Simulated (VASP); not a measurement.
# EuMg2Sb2: structure and properties in VASP, part 2 of 8

Wanted: the relaxed cell of EuMg2Sb2 and its properties. The start is a cell from a database of measured crystal structures.

VASP 6.6.1, plane waves and PAW; the level of theory is named at each step.

So far, gap on the k-mesh (eV): step 2 (magnetic order: ferromagnetic) 0.363.

**3. Magnetic order: antiferromagnetic, q = (0, 0, 1/2)**

This step: PBEsol, DFT+U (Eu f 5 eV), spin-polarised from an antiferromagnetic start; plane waves and PAW (Eu, Mg, Sb) (VASP 6.6.1).

System of this step: EuMg2Sb2. The structure is trigonal, space group P-3m1 (No. 164). Conventional cell: a = 4.695 Å, b = 4.695 Å, c = 7.724 Å, α = 90.00°, β = 90.00°, γ = 120.00°. Nearest to Eu lie 6 Sb at 3.34 Å. Mg has 4 Sb at 2.86 to 2.92 Å nearest. Sb has 4 Mg at 2.86 to 2.92 Å and 3 Eu at 3.34 Å nearest. Farther neighbours are not listed.

Next, a pattern with opposite moments, which needs a doubled cell; q is given in the reciprocal vectors of the primitive cell.

INCAR

```
SYSTEM = EuMg2Sb2
PREC = Accurate
ENCUT = 450
EDIFF = 1E-06
NELM = 150
ISMEAR = 1
SIGMA = 0.2
LREAL = .FALSE.
ALGO = Normal
GGA = PS
NBANDS = 46
ISPIN = 2
MAGMOM = 7 -7 0 0 0 0 0 0 0 0
LDAU = .TRUE.
LDAUTYPE = 2
LDAUL = 3 -1 -1
LDAUU = 5 0 0
LDAUJ = 0 0 0
LDAUPRINT = 1
LASPH = .TRUE.
LMAXMIX = 6
AMIX = 0.2
BMIX = 1E-04
AMIX_MAG = 0.8
BMIX_MAG = 1E-04
LORBIT = 11
LWAVE = .FALSE.
LCHARG = .FALSE.
KPAR = 8
ISIF = 2
```

POSCAR

```
EuMg2Sb2
1.0
    4.6950000000      0.0000000000      0.0000000000
   -2.3475000000      4.0659892708      0.0000000000
    0.0000000000      0.0000000000     15.4480000000
Eu Mg Sb
2 4 4
Direct
    0.0000000000      0.0000000000      0.0000000000
    0.0000000000      0.0000000000      0.5000000000
    0.3333333333      0.6666666667      0.3154000000
    0.3333333333      0.6666666667      0.8154000000
    0.6666666667      0.3333333333      0.1846000000
    0.6666666667      0.3333333333      0.6846000000
    0.6666666667      0.3333333333      0.3735500000
    0.6666666667      0.3333333333      0.8735500000
    0.3333333333      0.6666666667      0.1264500000
    0.3333333333      0.6666666667      0.6264500000
```

KPOINTS

```
Automatic mesh
0
Gamma
6 6 2
0 0 0
```

The projector-augmented-wave data sets are Eu, Mg and Sb (PBE family, release 64).

On the command line:

```bash
$ mpirun -np 8 vasp_std
```

The program printed:

```text
[banner, memory and clock lines left out]
running    8 mpi-ranks, on    1 nodes
 distrk:  each k-point on    1 cores,    8 groups
 distr:  one band on    1 cores,    1 groups

 POSCAR found type information on POSCAR EuMgSb
 POSCAR found :  3 types and      10 ions
 [... a notice as in an earlier step ...]

 [... a notice as in an earlier step ...]

 LDA part: xc-table for (Slater+PW92), standard interpolation
 POSCAR, INCAR and KPOINTS ok, starting setup
 FFT: planning ... GRIDC
 FFT: planning ... GRID_SOFT
 FFT: planning ... GRID
 WAVECAR not read
 entering main loop
       N       E                     dE             d eps       ncg     rms          rms(c)
DAV:   1     0.531671282347E+03    0.53167E+03   -0.17987E+04  3362   0.319E+03
DAV:   2     0.110861292611E+03   -0.42081E+03   -0.37803E+03  4066   0.607E+02
DAV:   3    -0.275661800848E+02   -0.13843E+03   -0.13419E+03  3702   0.206E+02
DAV:   4    -0.428982207028E+02   -0.15332E+02   -0.15240E+02  4868   0.662E+01
DAV:   5    -0.449492266005E+02   -0.20510E+01   -0.20461E+01  4952   0.235E+01    0.521E+01
DAV:   6    -0.548794441926E+02   -0.99302E+01   -0.52546E+00  4816   0.211E+01    0.240E+01
DAV:   7    -0.548306034599E+02    0.48841E-01   -0.27099E+00  5104   0.388E+01    0.166E+01
DAV:   8    -0.547178800849E+02    0.11272E+00   -0.61480E-01  5112   0.169E+01    0.139E+01
DAV:   9    -0.546867371117E+02    0.31143E-01   -0.16946E-01  4718   0.384E+00    0.910E+00
DAV:  10    -0.547015333793E+02   -0.14796E-01   -0.85625E-02  4364   0.282E+00    0.500E+00
DAV:  11    -0.547021126340E+02   -0.57925E-03   -0.33212E-02  5008   0.267E+00    0.167E+00
DAV:  12    -0.547011657966E+02    0.94684E-03   -0.89615E-03  4662   0.115E+00    0.154E+00
DAV:  13    -0.547008937812E+02    0.27202E-03   -0.43963E-03  4066   0.338E-01    0.790E-01
DAV:  14    -0.547013258762E+02   -0.43209E-03   -0.18182E-03  4868   0.585E-01    0.596E-01
DAV:  15    -0.547014478640E+02   -0.12199E-03   -0.76543E-04  4244   0.187E-01    0.291E-01
DAV:  16    -0.547014343477E+02    0.13516E-04   -0.40743E-04  4792   0.159E-01    0.151E-01
DAV:  17    -0.547014466033E+02   -0.12256E-04   -0.13759E-04  4116   0.529E-02    0.185E-01
DAV:  18    -0.547014516522E+02   -0.50489E-05   -0.54692E-05  4772   0.525E-02    0.128E-01
DAV:  19    -0.547014552210E+02   -0.35688E-05   -0.23822E-05  4264   0.343E-02    0.133E-01
DAV:  20    -0.547014523869E+02    0.28341E-05   -0.12745E-05  4264   0.726E-02    0.249E-02
DAV:  21    -0.547014522771E+02    0.10973E-06   -0.19862E-06  2050   0.259E-02
   1 F= -.54701452E+02 E0= -.54702027E+02  d E =0.172336E-02  mag=     0.0000
```

Wall time 89 s (8 MPI ranks of Intel Xeon 6975P-C (Granite Rapids), shared host); peak memory 4.6 GiB; 9.6 min of CPU time.

OUTCAR, selected parts (step 3):

```text
  LATTYP: Found a hexagonal cell.
 ALAT       =     4.6950000000
 C/A-ratio  =     3.2903088392

The static configuration has the point symmetry D_3d.

 Found     14 irreducible k-points:

   k-points           NKPTS =     14   k-points in BZ     NKDIM =     14   number of bands    NBANDS=     46

   dimension x,y,z NGX =    32 NGY =   32 NGZ =  108
   dimension x,y,z NGXF=    64 NGYF=   64 NGZF=  216

   ENCUT  =  450.0 eV  33.07 Ry    5.75 a.u.   8.12  8.12 26.72*2*pi/ulx,y,z

   NELECT =      62.0000    total number of electrons

atom =   1  type =  1  l = 3

 onsite density matrix

spin component  1

  0.9739  0.0000  0.0000 -0.0005 -0.0000  0.0000 -0.0000
  0.0000  0.9739  0.0000 -0.0000  0.0012 -0.0000  0.0000
  0.0000  0.0000  0.9745  0.0000  0.0000  0.0012  0.0000
 -0.0005 -0.0000  0.0000  0.9759  0.0000  0.0000  0.0000
 -0.0000  0.0012  0.0000  0.0000  0.9745 -0.0000  0.0000
  0.0000 -0.0000  0.0012  0.0000 -0.0000  0.9739 -0.0000
 -0.0000  0.0000  0.0000  0.0000  0.0000 -0.0000  0.9762

spin component  2

  0.0007  0.0000  0.0000  0.0007 -0.0000  0.0000  0.0000
  0.0000  0.0014 -0.0000  0.0000 -0.0003  0.0000 -0.0000
  0.0000 -0.0000  0.0007  0.0000 -0.0000 -0.0003 -0.0000
  0.0007  0.0000  0.0000  0.0007 -0.0000  0.0000  0.0000
 -0.0000 -0.0003 -0.0000 -0.0000  0.0007  0.0000  0.0000
  0.0000  0.0000 -0.0003  0.0000  0.0000  0.0014 -0.0000
  0.0000 -0.0000 -0.0000  0.0000  0.0000 -0.0000  0.0005

 occupancies and eigenvectors

  o =  0.0001  v =  0.0000  0.0000  0.0000  0.0000  0.0000  0.0000  0.0000 -0.6957  0.0000  0.0000  0.7183 -0.0000 -0.0000  0.0000      0.0000  0.0000  0.0000  0.0000  0.0000  0.0000  0.0000  0.0000  0.0000  0.0000  0.0000  0.0000  0.0000  0.0000
  o =  0.0005  v =  0.0000  0.0000  0.0000  0.0000  0.0000  0.0000  0.0000  0.0000  0.0000 -0.0000  0.0000  0.0000 -0.0000 -1.0000      0.0000  0.0000  0.0000  0.0000  0.0000  0.0000  0.0000  0.0000  0.0000  0.0000  0.0000  0.0000  0.0000  0.0000
  o =  0.0005  v =  0.0000  0.0000  0.0000  0.0000  0.0000  0.0000  0.0000 -0.0000 -0.3480  0.0000 -0.0000 -0.9375  0.0000 -0.0000      0.0000  0.0000  0.0000  0.0000  0.0000  0.0000  0.0000  0.0000  0.0000  0.0000  0.0000  0.0000  0.0000  0.0000
  o =  0.0005  v =  0.0000  0.0000  0.0000  0.0000  0.0000  0.0000  0.0000  0.0000 -0.0000 -0.9375  0.0000 -0.0000 -0.3480  0.0000      0.0000  0.0000  0.0000  0.0000  0.0000  0.0000  0.0000  0.0000  0.0000  0.0000  0.0000  0.0000  0.0000  0.0000
  o =  0.0014  v =  0.0000  0.0000  0.0000  0.0000  0.0000  0.0000  0.0000 -0.7183  0.0000 -0.0000 -0.6957  0.0000  0.0000 -0.0000      0.0000  0.0000  0.0000  0.0000  0.0000  0.0000  0.0000  0.0000  0.0000  0.0000  0.0000  0.0000  0.0000  0.0000
  o =  0.0015  v =  0.0000  0.0000  0.0000  0.0000  0.0000  0.0000  0.0000 -0.0000 -0.9375  0.0000 -0.0000  0.3480 -0.0000  0.0000      0.0000  0.0000  0.0000  0.0000  0.0000  0.0000  0.0000  0.0000  0.0000  0.0000  0.0000  0.0000  0.0000  0.0000
  o =  0.0015  v =  0.0000  0.0000  0.0000  0.0000  0.0000  0.0000  0.0000 -0.0000  0.0000  0.3480 -0.0000 -0.0000 -0.9375  0.0000      0.0000  0.0000  0.0000  0.0000  0.0000  0.0000  0.0000  0.0000  0.0000  0.0000  0.0000  0.0000  0.0000  0.0000
  o =  0.9729  v = -0.0000  0.7961  0.0000  0.0000 -0.6051 -0.0000  0.0000  0.0000  0.0000  0.0000  0.0000  0.0000  0.0000  0.0000      0.0000  0.0000  0.0000  0.0000  0.0000  0.0000  0.0000  0.0000  0.0000  0.0000  0.0000  0.0000  0.0000  0.0000
  o =  0.9729  v = -0.0000 -0.0000  0.6051  0.0000  0.0000 -0.7961 -0.0000  0.0000  0.0000  0.0000  0.0000  0.0000  0.0000  0.0000      0.0000  0.0000  0.0000  0.0000  0.0000  0.0000  0.0000  0.0000  0.0000  0.0000  0.0000  0.0000  0.0000  0.0000
  o =  0.9738  v =  0.9715 -0.0000 -0.0000  0.2370  0.0000 -0.0000  0.0000  0.0000  0.0000  0.0000  0.0000  0.0000  0.0000  0.0000      0.0000  0.0000  0.0000  0.0000  0.0000  0.0000  0.0000  0.0000  0.0000  0.0000  0.0000  0.0000  0.0000  0.0000
  o =  0.9755  v =  0.0000 -0.6051  0.0000 -0.0000 -0.7961  0.0000  0.0000  0.0000  0.0000  0.0000  0.0000  0.0000  0.0000  0.0000      0.0000  0.0000  0.0000  0.0000  0.0000  0.0000  0.0000  0.0000  0.0000  0.0000  0.0000  0.0000  0.0000  0.0000
  o =  0.9755  v = -0.0000 -0.0000 -0.7961  0.0000 -0.0000 -0.6051  0.0000  0.0000  0.0000  0.0000  0.0000  0.0000  0.0000  0.0000      0.0000  0.0000  0.0000  0.0000  0.0000  0.0000  0.0000  0.0000  0.0000  0.0000  0.0000  0.0000  0.0000  0.0000
  o =  0.9760  v = -0.2370 -0.0000  0.0000  0.9715 -0.0000  0.0000 -0.0000  0.0000  0.0000  0.0000  0.0000  0.0000  0.0000  0.0000      0.0000  0.0000  0.0000  0.0000  0.0000  0.0000  0.0000  0.0000  0.0000  0.0000  0.0000  0.0000  0.0000  0.0000
  o =  0.9762  v =  0.0000 -0.0000 -0.0000 -0.0000 -0.0000 -0.0000 -1.0000  0.0000  0.0000  0.0000  0.0000  0.0000  0.0000  0.0000      0.0000  0.0000  0.0000  0.0000  0.0000  0.0000  0.0000  0.0000  0.0000  0.0000  0.0000  0.0000  0.0000  0.0000

atom =   2  type =  1  l = 3

 onsite density matrix

spin component  1

  0.0007 -0.0000  0.0000  0.0007  0.0000  0.0000  0.0000
 -0.0000  0.0014 -0.0000 -0.0000 -0.0003  0.0000 -0.0000
  0.0000 -0.0000  0.0007  0.0000 -0.0000 -0.0003 -0.0000
  0.0007 -0.0000  0.0000  0.0007  0.0000  0.0000  0.0000
  0.0000 -0.0003 -0.0000  0.0000  0.0007  0.0000  0.0000
  0.0000  0.0000 -0.0003  0.0000  0.0000  0.0014  0.0000
[...]
o =  0.9755  v =  0.0000  0.0000  0.0000  0.0000  0.0000  0.0000  0.0000  0.0000  0.6051  0.0000 -0.0000  0.7961  0.0000 -0.0000      0.0000  0.0000  0.0000  0.0000  0.0000  0.0000  0.0000  0.0000  0.0000  0.0000  0.0000  0.0000  0.0000  0.0000
  o =  0.9755  v =  0.0000  0.0000  0.0000  0.0000  0.0000  0.0000  0.0000  0.0000 -0.0000  0.7961 -0.0000 -0.0000  0.6051  0.0000      0.0000  0.0000  0.0000  0.0000  0.0000  0.0000  0.0000  0.0000  0.0000  0.0000  0.0000  0.0000  0.0000  0.0000
  o =  0.9760  v =  0.0000  0.0000  0.0000  0.0000  0.0000  0.0000  0.0000  0.2370 -0.0000 -0.0000 -0.9715 -0.0000 -0.0000  0.0000      0.0000  0.0000  0.0000  0.0000  0.0000  0.0000  0.0000  0.0000  0.0000  0.0000  0.0000  0.0000  0.0000  0.0000
  o =  0.9762  v =  0.0000  0.0000  0.0000  0.0000  0.0000  0.0000  0.0000 -0.0000  0.0000 -0.0000  0.0000  0.0000  0.0000  1.0000      0.0000  0.0000  0.0000  0.0000  0.0000  0.0000  0.0000  0.0000  0.0000  0.0000  0.0000  0.0000  0.0000  0.0000

 E-fermi :   3.8802

 spin component 1
 k-point     1 :       0.0000    0.0000    0.0000
  band No.  band energies     occupation
    ...
     27       3.1677      1.00000
     28       3.1677      1.00000
     29       3.7092      1.00277
     30       3.7092      1.00277
     31       3.7566      0.92786
     32       5.0897     -0.00000
     33       5.1352     -0.00000
     34       5.2463     -0.00000
     35       5.8173     -0.00000
     36       5.8217     -0.00000
    ...

 k-point     2 :       0.1667   -0.0000    0.0000
  band No.  band energies     occupation
    ...
     27       2.9225      1.00000
     28       3.0363      1.00000
     29       3.0443      1.00000
     30       3.3679      1.00088
     31       3.3991      1.00175
     32       5.2120     -0.00000
     33       5.4508     -0.00000
     34       5.6874     -0.00000
     35       6.3040     -0.00000
     36       6.3672     -0.00000
    ...

 k-point     3 :       0.3333   -0.0000    0.0000
  band No.  band energies     occupation
    ...
     27       2.9279      1.00000
     28       2.9360      1.00000
     29       2.9465      1.00000
     30       3.0300      1.00000
     31       3.1588      1.00000
     32       4.5620     -0.00001
     33       4.8904     -0.00000
     34       5.7804     -0.00000
     35       5.8766     -0.00000
     36       6.1569     -0.00000
    ...

 k-point     4 :       0.5000   -0.0000    0.0000
  band No.  band energies     occupation
    ...
     27       2.9145      1.00000
     28       2.9170      1.00000
     29       2.9279      1.00000
     30       3.0884      1.00000
     31       3.1465      1.00000
     32       4.2878     -0.00706
     33       4.7209     -0.00000
     34       5.1941     -0.00000
     35       5.8311     -0.00000
     36       6.1957     -0.00000
    ...

  Total       -0.8552892     -0.8552892     -1.5006905      0.0000000     -0.0000000      0.0000000
  in kB       -4.6467520     -4.6467520     -8.1531914      0.0000000     -0.0000000      0.0000000
  external PRESSURE =      -5.8155652 kB  Pullay stress =       0.0000000 kB

  energy-cutoff  :      450.00
  volume of cell :      294.90
      direct lattice vectors                 reciprocal lattice vectors
     4.695000000  0.000000000  0.000000000     0.212992545  0.122971303  0.000000000
    -2.347500000  4.065989271  0.000000000     0.000000000  0.245942607  0.000000000
     0.000000000  0.000000000 15.448000000     0.000000000  0.000000000  0.064733299

 POSITION                                       TOTAL-FORCE (eV/Angst)
 -----------------------------------------------------------------------------------
      0.00000      0.00000      0.00000        -0.000000     -0.000000     -0.000000
      0.00000      0.00000      7.72400        -0.000000     -0.000000     -0.000000
     -0.00000      2.71066      4.87230         0.000000      0.000000     -0.027114
     -0.00000      2.71066     12.59630        -0.000000      0.000000     -0.027114
      2.34750      1.35533      2.85170        -0.000000     -0.000000      0.027114
      2.34750      1.35533     10.57570         0.000000     -0.000000      0.027114
      2.34750      1.35533      5.77060        -0.000000     -0.000000      0.103503
      2.34750      1.35533     13.49460        -0.000000     -0.000000      0.103503
     -0.00000      2.71066      1.95340        -0.000000     -0.000000     -0.103503
     -0.00000      2.71066      9.67740        -0.000000     -0.000000     -0.103503
 -----------------------------------------------------------------------------------
    total drift:                                0.000000      0.000000      0.000000

  FREE ENERGIE OF THE ION-ELECTRON SYSTEM (eV)
  ---------------------------------------------------
  free  energy   TOTEN  =       -54.7014522771 eV

  energy  without entropy=      -54.7031756327  energy(sigma->0) =      -54.70202673

 total charge
# of ion       s       p       d       f       tot
--------------------------------------------------
    1        2.027   5.737   0.242   6.821  14.827
    2        2.027   5.737   0.242   6.821  14.827
    3        0.177   0.133   0.021   0.000   0.330
    4        0.177   0.133   0.021   0.000   0.330
    5        0.177   0.133   0.021   0.000   0.330
    6        0.177   0.133   0.021   0.000   0.330
    7        1.113   1.435   0.009   0.000   2.557
    8        1.113   1.435   0.009   0.000   2.557
    9        1.113   1.435   0.009   0.000   2.557
   10        1.113   1.435   0.009   0.000   2.557
--------------------------------------------------
tot          9.211  17.746   0.605  13.642  41.204

 magnetization (x)
# of ion       s       p       d       f       tot
--------------------------------------------------
    1       -0.011  -0.104   0.049   6.810   6.745
    2        0.011   0.104  -0.049  -6.810  -6.745
    3        0.002   0.001   0.000   0.000   0.003
    4       -0.002  -0.001  -0.000   0.000  -0.003
    5       -0.002  -0.001  -0.000   0.000  -0.003
    6        0.002   0.001   0.000   0.000   0.003
    7        0.004   0.012  -0.001   0.000   0.015
    8       -0.004  -0.012   0.001   0.000  -0.015
    9       -0.004  -0.012   0.001   0.000  -0.015
   10        0.004   0.012  -0.001   0.000   0.015
--------------------------------------------------
tot          0.000   0.000   0.000   0.000   0.000

[... 1 part as in an earlier step ...]

[... 6 further parts left out ...]
```

This step gave:

| Quantity | Value |
| --- | --- |
| SCF cycles | 21 |
| electrons | 62 |
| bands | 46 |
| irreducible k-points | 14 |
| free energy (TOTEN) | -54.7015 eV |
| energy at zero smearing | -54.7020 eV |
| Fermi energy | 3.880 eV |
| pressure | -0.5816 GPa |
| gap on the k-mesh | 0.5312 eV |
| least direct gap on the k-mesh | 1.141 eV |

Spin moment in the PAW sphere by atom:

| atom | spin moment in the PAW sphere (μB) |
| --- | --- |
| Eu1 | 6.75 |
| Eu2 | -6.75 |
| Mg3 | 0.00 |
| Mg4 | 0.00 |
| Mg5 | 0.00 |
| Mg6 | 0.00 |
| Sb7 | 0.01 |
| Sb8 | -0.01 |
| Sb9 | -0.01 |
| Sb10 | 0.01 |

Force by atom:

| atom | x (eV/Å) | y (eV/Å) | z (eV/Å) | size |
| --- | --- | --- | --- | --- |
| Eu1 | 0.000 | 0.000 | 0.000 | 0.000 |
| Eu2 | 0.000 | 0.000 | 0.000 | 0.000 |
| Mg3 | 0.000 | 0.000 | -0.027 | 0.027 |
| Mg4 | 0.000 | 0.000 | -0.027 | 0.027 |
| Mg5 | 0.000 | 0.000 | 0.027 | 0.027 |
| Mg6 | 0.000 | 0.000 | 0.027 | 0.027 |
| Sb7 | 0.000 | 0.000 | 0.104 | 0.104 |
| Sb8 | 0.000 | 0.000 | 0.104 | 0.104 |
| Sb9 | 0.000 | 0.000 | -0.104 | 0.104 |
| Sb10 | 0.000 | 0.000 | -0.104 | 0.104 |

The energy lies -0.5 meV an atom from the first pattern. The run ends antiferromagnetic with a largest moment of 6.75 μB, and the mesh shows a gap of 0.53 eV.

[end of part 2 of 8]

[Lines on the potential files, build, host, timing and source positions are cut from VASP's logs without a mark.]

[Logs are printed without paths, hosts, clocks, repeated set-up lines and the standing remarks that a program may print on its own settings, such as how far it seeks lower states.]

[Hosts, paths, dates, database ids (printed as entryN), source tags and the programs' standing remarks are cut or masked in the printed files.]

[A measured line is paired with the nearest computed mode of its activity, which favours agreement.]

[In band tables of VASP the shares of atoms and orbitals are scaled to a sum of 1 inside the atoms' spheres.]
